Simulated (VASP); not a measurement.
Wanted: the native input for a VASP 6.6.1 run.

```
Task                   : single point
Functional             : LDA
Potentials or basis    : VASP PAW LDA potentials, release 64 (Ta_pv, O)
Cutoff                 : 520 eV
k mesh                 : 7 × 7 × 7
Occupations            : gaussian, width 0.05 eV
Spin                   : no spin polarisation
Hubbard terms          : Ta d U = 8 eV
Further INCAR settings : ALGO = Normal; EDIFF = 1e-07; NBANDS = 18
```

The structure of TaO2 lies in POSCAR:

```
TaO2
1.0
    1.5280424400      0.8822157100      4.6198478000
   -1.5280424400      0.8822157100      4.6198478000
    0.0000000000     -1.7644314300      4.6198478000
Ta O
1 2
Direct
    0.0000000000      0.0000000000      0.0000000000
    0.2520000000      0.2520000000      0.2520000000
    0.7480000000      0.7480000000      0.7480000000
```

The cell was built by a generator and needn't be a form met in nature.

These files were run (other wordings do the same):

INCAR

```
ALGO = Normal
EDIFF = 1E-7
ENCUT = 520
ISIF = 2
ISMEAR = 0
LASPH = T
LCHARG = T
LDAU = T
LDAUJ = 0 0
LDAUL = 2 -1
LDAUPRINT = 1
LDAUTYPE = 2
LDAUU = 8 0
LELF = T
LMAXMIX = 4
LREAL = F
LVHAR = T
LWAVE = F
NBANDS = 18
NELM = 80
PREC = Accurate
SIGMA = 0.05
```

KPOINTS

```
k-points
0
Gamma
  7 7 7
```

Potentials or basis: VASP PAW LDA potentials, release 64 (Ta_pv, O).

Run with:

```sh
$ cat potpaw_LDA.64/Ta_pv/POTCAR potpaw_LDA.64/O/POTCAR > POTCAR
$ mpirun -np 1 vasp_std > vasp.out
```

It gave:

```
Pressure               : 1.8 GPa
Largest force          : 0.219 eV/Å
Band gap on the k mesh : none (metal or under the smearing width)
```

Caveat: an odd number of electrons without spin polarisation forces a metal; a magnetic or distorted state may lie lower; U without spin polarisation on a metal has little footing.

Wall time 44 s on 1 thread of Intel(R) Xeon(R) Platinum 8488C (Sapphire Rapids) (shared host), peak memory 0.2 GiB.
